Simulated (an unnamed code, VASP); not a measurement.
# Al (zigzag Al chain) in two plane-wave programs, part 2 of 2

Wanted: the spread between two codes on one cell, functional and k mesh. The structure shown is the start of the unnamed-code relaxation below; VASP solves that cell, so the two are compared at the walk's first step.

VASP 6.6.1 and the unnamed code.

So far. Step 4 (Side by side): The forces differ by 8.9 meV/Å r.m.s., which is 1.1 % of the r.m.s. force of 0.837 eV/Å (both taken over all components). Moments aren't recorded for both runs of this pair, so they may hold unlike magnetic states.

In doubt: warnings of the run leave room for a lower electronic state (steps 5, 8), so energies may not be the lowest and differences between runs may mislead.

## Step 5: unnamed code: relaxation, RPBE

Level of this step: the unnamed code beside VASP: Kohn-Sham DFT, plane waves, RPBE (unnamed code).

The two programs are compared at the cell with which this relaxation starts, whose forces are those of its first step.

The structure compared here is the start of the unnamed-code relaxation; VASP solves that cell, so the two are compared at the walk's first step.

Input file input.yaml:

```yaml
crystal:
  lattice:
    - [9.0, 0.0, 0.0]
    - [0.0, 7.5, 0.0]
    - [0.0, 0.0, 4.059793032]
  atoms:
    - { symbol: Al, position: [0.440038049, 0.5, 0.0], spin: 0.5 }
    - { symbol: Al, position: [0.559961951, 0.5, 0.5], spin: 0.5 }
magnetization:
  spin_polarized: true
kpoints:
  mp_grid: { grid: [1, 1, 20] }
scf:
  occupations: { method: fermi_dirac, width: 0.05 }
hamiltonian:
  xc: rpbe
relax:
  cell: { fix: [a, b, alpha, beta, gamma] }
  max_steps: 60
```

Started as:

```bash
$ dft run input.yaml --threads 4 --pin off --max-ram 8192MiB --backend cpu --events-out ev --progress --plain --runs-dir out
```

Numbers of over 12 decimals in the logs are rounded to 6 here.

Output:

```text
[...]
Crystal: 2 atoms, lattice volume = 274.036 Å³
Basis set: ecut = 420 eV, 5363 PW (Γ), exchange–correlation on 128×108×60 points (8 copies of the dense FFT grid, shifted against one another)
Bands: 8, of which v1, the nominal top of the filled ones, is band 3 counted from 1 (2 counted from 0)
Symmetry: 8 space group operations
[...]
0.000000       0.000000      -0.006216
  P = ⅓ Tr σ = -0.0616 GPa (-0.616 kbar)
--- Relaxed structure (19 steps of the walk, 18 accepted, 1 SCFs on fresh bases) ---
[...]
cell:  # Å, volume = 166.7260 Å³
    - [9.0, 0.0, 0.0]
    - [0.0, 7.5, 0.0]
    - [0.0, 0.0, 2.470015]
  atoms:
    - { symbol: Al, position: [0.365547, 0.500000, 0.0] }
    - { symbol: Al, position: [0.634453, 0.500000, 0.500000] }
[key lines of the parts left out:]
SCF converged after 5 iterations
Magnetization: -0.0000 μB (3.0000 up, 3.0000 down)
Free energy (F): -1078.894589 eV
Fermi energy:    -1.577543 eV
```

It took 29 s on 4 threads of Arm Neoverse V1, shared host.

## Step 6: VASP: single point, RPBE, start cell

The same cell, functional, mesh and smearing now go to VASP, with its own data sets.

Input file INCAR:

```
SYSTEM = Al
PREC = Accurate
ENCUT = 400
EDIFF = 1E-06
NELM = 200
ISMEAR = -1
SIGMA = 0.05
LREAL = .FALSE.
ALGO = Normal
GGA = RP
NBANDS = 10
ISPIN = 2
MAGMOM = -0 -0
LORBIT = 11
LWAVE = .FALSE.
LCHARG = .FALSE.
ISIF = 2
LASPH = .TRUE.
GGA_COMPAT = .FALSE.
KPAR = 2
```

Input file POSCAR:

```
Al
1.0
    9.0000000000      0.0000000000      0.0000000000
    0.0000000000      7.5000000000      0.0000000000
    0.0000000000      0.0000000000      4.0597930000
Al
2
Direct
    0.4400380000      0.5000000000      0.0000000000
    0.5599620000      0.5000000000      0.5000000000
```

Input file KPOINTS:

```
Automatic mesh
0
Gamma
1 1 20
0 0 0
```

PAW data sets: Al (PBE family, release 64).

Started as:

```bash
$ mpirun -np 2 vasp_std
```

Output:

```text
[banner, memory and clock lines left out]
running    2 mpi-ranks, on    1 nodes
[...]
[... a notice as in an earlier step ...]

 LDA part: xc-table for (Slater+PW92), standard interpolation
 POSCAR, INCAR and KPOINTS ok, starting setup
[...]
entering main loop
       N       E                     dE             d eps       ncg     rms          rms(c)
DAV:   1     0.127857336381E+02    0.12786E+02   -0.13590E+03   440   0.286E+02
DAV:   2    -0.278602535061E+01   -0.15572E+02   -0.15120E+02   650   0.458E+01
DAV:   3    -0.362316979696E+01   -0.83714E+00   -0.81415E+00   574   0.108E+01
DAV:   4    -0.363715175106E+01   -0.13982E-01   -0.13975E-01   616   0.193E+00
[...]
DAV:  14    -0.306655656686E+01   -0.75173E-04   -0.24177E-05   482   0.277E-02    0.637E-03
DAV:  15    -0.306657561054E+01   -0.19044E-04   -0.54141E-06   500   0.135E-02    0.369E-03
DAV:  16    -0.306657537431E+01    0.23623E-06   -0.34979E-06   482   0.117E-02
   1 F= -.30665754E+01 E0= -.30570570E+01  d E =-.190367E-01  mag=    -0.0000
```

OUTCAR, selected parts (step 6):

```text
  Total        2.0493693      0.2400553      7.1696780      0.0000000      0.0000000      0.0000000
  in kB       11.9818297      1.4035060     41.9181948      0.0000000      0.0000000      0.0000000
  external PRESSURE =      18.4345102 kB  Pullay stress =       0.0000000 kB

 POSITION                                       TOTAL-FORCE (eV/Angst)
 -----------------------------------------------------------------------------------
      3.96034      3.75000      0.00000        -1.746168      0.000000      0.000000
      5.03966      3.75000      2.02990         1.746168      0.000000      0.000000
 -----------------------------------------------------------------------------------
    total drift:                               -0.000000      0.000000     -0.000000

  FREE ENERGIE OF THE ION-ELECTRON SYSTEM (eV)
  ---------------------------------------------------
  free  energy   TOTEN  =        -3.0665753743 eV

  energy  without entropy=       -3.0475387240  energy(sigma->0) =       -3.05705705

 magnetization (x)
# of ion       s       p       d       tot
------------------------------------------
    1        0.000  -0.000   0.000  -0.000
    2        0.000  -0.000   0.000  -0.000
--------------------------------------------------
tot          0.000  -0.000   0.000  -0.000

[... 2 parts as in an earlier step ...]

[... 1 further part left out ...]
[key lines of the parts left out:]
E-fermi :  -2.7538
```

## Step 7: Comparison

What differs besides the data sets and the points named for the pairs above, as far as they apply: the unnamed code makes its cores anew for this functional, VASP keeps those of its PBE data sets. Total energies have different zeros and are not compared.

Forces (eV/Å; atoms numbered as in POSCAR):

```csv
atom,"unnamed code x, y, z","VASP x, y, z"
Al1,"-1.757, 0.000, 0.000","-1.746, 0.000, 0.000"
Al2,"1.757, 0.000, 0.000","1.746, 0.000, 0.000"
```

The forces differ by 6.2 meV/Å r.m.s., which is 0.6 % of the r.m.s. force of 1.008 eV/Å (both taken over all components). Moments aren't recorded for both runs of this pair, so they may hold unlike magnetic states.

## Step 8: unnamed code: relaxation, r2SCAN

The two programs are compared at the cell with which this relaxation starts, whose forces are those of its first step.

The structure compared here is the start of the unnamed-code relaxation; VASP solves that cell, so the two are compared at the walk's first step.

Changes to input.yaml since step 5:

```diff
@@ -15,3 +15,3 @@
 hamiltonian:
-  xc: rpbe
+  xc: r2scan
 relax:
```

Started as:

```bash
$ dft run input.yaml --threads 4 --pin off --max-ram 8192MiB --backend cpu --events-out ev --progress --plain --runs-dir out
```

Output:

```text
[...]
Crystal: 2 atoms, lattice volume = 274.036 Å³
Basis set: ecut = 500 eV, 6989 PW (Γ), exchange–correlation on 288×240×120 points (64 copies of the dense FFT grid, shifted against one another)
Bands: 8, of which v1, the nominal top of the filled ones, is band 3 counted from 1 (2 counted from 0)
Symmetry: 8 space group operations
[...]
0.000000       0.078006       0.000000
        0.000000       0.000000       0.026547
  P = ⅓ Tr σ = 0.0583 GPa (0.583 kbar)
--- Relaxed structure (8 steps of the walk, 8 accepted, 1 SCFs on fresh bases) ---
[...]
cell:  # Å, volume = 319.5220 Å³
    - [9.0, 0.0, 0.0]
    - [0.0, 7.5, 0.0]
    - [0.0, 0.0, 4.733660]
  atoms:
    - { symbol: Al, position: [0.455361, 0.5, 0.0] }
    - { symbol: Al, position: [0.544639, 0.5, 0.5] }
[key lines of the parts left out:]
SCF converged after 9 iterations
Magnetization: -0.7138 μB (2.6431 up, 3.3569 down)
Free energy (F): -1076.870650 eV
Fermi energy:    -2.777901 eV
```

The job ended after 2.1 min (4 threads of Arm Neoverse V1, shared host).

## Step 9: VASP: single point, r2SCAN, start cell

The same cell, functional, mesh and smearing now go to VASP, with its own data sets.

Input file INCAR:

```
SYSTEM = Al
PREC = Accurate
ENCUT = 440
EDIFF = 1E-06
NELM = 200
ISMEAR = -1
SIGMA = 0.05
LREAL = .FALSE.
ALGO = Normal
METAGGA = R2SCAN
LASPH = .TRUE.
NBANDS = 11
ISPIN = 2
MAGMOM = -0.07 -0.07
LORBIT = 11
LWAVE = .FALSE.
LCHARG = .FALSE.
ISIF = 2
GGA_COMPAT = .FALSE.
LMIXTAU = .TRUE.
KPAR = 2
```

POSCAR is that of step 6.

KPOINTS is that of step 6.

Started as:

```bash
$ mpirun -np 2 vasp_std
```

Output:

```text
[banner, memory and clock lines left out]
running    2 mpi-ranks, on    1 nodes
[...]
[... a notice as in an earlier step ...]

 LDA part: xc-table for (None), standard interpolation
 POSCAR, INCAR and KPOINTS ok, starting setup
[...]
entering main loop
       N       E                     dE             d eps       ncg     rms          rms(c)
DAV:   1     0.546871213365E+01    0.54687E+01   -0.12630E+03   484   0.247E+02
DAV:   2    -0.930362162259E+01   -0.14772E+02   -0.14131E+02   692   0.453E+01
DAV:   3    -0.101692285074E+02   -0.86561E+00   -0.83081E+00   608   0.106E+01
DAV:   4    -0.101904912832E+02   -0.21263E-01   -0.21251E-01   657   0.217E+00
[...]
DAV:  21    -0.897567578353E+01   -0.88315E-05   -0.66631E-06   508   0.196E-02    0.442E-04
DAV:  22    -0.897567884040E+01   -0.30569E-05   -0.31218E-06   496   0.120E-02    0.315E-04
DAV:  23    -0.897567859051E+01    0.24988E-06   -0.10075E-06   502   0.784E-03
   1 F= -.89756786E+01 E0= -.89665677E+01  d E =-.182217E-01  mag=    -0.0001
```

OUTCAR, selected parts (step 9):

```text
  Total        1.8114107      0.2193419      6.4003705      0.0000000      0.0000000      0.0000000
  in kB       10.5905827      1.2824031     37.4203664      0.0000000      0.0000000      0.0000000
  external PRESSURE =      16.4311174 kB  Pullay stress =       0.0000000 kB

 POSITION                                       TOTAL-FORCE (eV/Angst)
 -----------------------------------------------------------------------------------
      3.96034      3.75000      0.00000        -1.545827      0.000000      0.000000
      5.03966      3.75000      2.02990         1.545827      0.000000      0.000000
 -----------------------------------------------------------------------------------
    total drift:                               -0.000000      0.000000      0.000000

  FREE ENERGIE OF THE ION-ELECTRON SYSTEM (eV)
  ---------------------------------------------------
  free  energy   TOTEN  =        -8.9756785905 eV

  energy  without entropy=       -8.9574568686  energy(sigma->0) =       -8.96656773

 magnetization (x)
# of ion       s       p       d       tot
------------------------------------------
    1       -0.000  -0.000   0.000  -0.000
    2       -0.000  -0.000   0.000  -0.000
--------------------------------------------------
tot         -0.000  -0.000   0.000  -0.000

[... 3 further parts left out ...]
[key lines of the parts left out:]
E-fermi :  -2.9162
```

## Step 10: Differences

What differs besides the data sets and the points named for the pairs above, as far as they apply: VASP starts from the moments at which the unnamed code ended; VASP keeps PBE cores, the unnamed code makes them for the functional; the cutoff is 500 eV in the unnamed code and 440 eV in VASP. Total energies have different zeros and are not compared.

Forces (eV/Å; atoms numbered as in POSCAR):

```csv
atom,"unnamed code x, y, z","VASP x, y, z"
Al1,"-1.550, 0.000, 0.000","-1.546, 0.000, 0.000"
Al2,"1.550, 0.000, 0.000","1.546, 0.000, 0.000"
```

The forces differ by 2.3 meV/Å r.m.s., which is 0.3 % of the r.m.s. force of 0.892 eV/Å (both taken over all components). At the cell compared the moments add up to 0.82 μB in the unnamed code and 0.00 μB in VASP, so unlike magnetic states are compared.

## Step 11: What came out

```yaml
r_m_s_force_difference_single_point_lda_start_cell: 1.1 % of the r.m.s. force
r_m_s_force_difference_single_point_rpbe_start_cell: 0.61 % of the r.m.s. force
r_m_s_force_difference_single_point_r2scan_start_cell: 0.26 % of the r.m.s. force
```

**Reading.** The r.m.s. force difference is 1.1 % of the r.m.s. force (single point, LDA, start cell), within the 3 % picked in this series as the mark of a large difference. The single point, r2SCAN, start cell pair compares unlike magnetic states, so its differences don't measure the programs. 4 further pairs of this series are not shown here. Such differences can come from data sets, numerical settings and the points named under the comparisons, not from the functional's error against experiment.

[Lines on the potential files, build, host, timing and source positions are cut from VASP's logs without a mark.]

[Logs are printed without paths, hosts, clocks, repeated set-up lines and the standing remarks that a program may print on its own settings, such as how far it seeks lower states.]

[Hosts, paths, dates, database ids (printed as entryN), source tags and the programs' standing remarks are cut or masked in the printed files.]

[VASP runs that did not converge can be left out without a line of their own.]
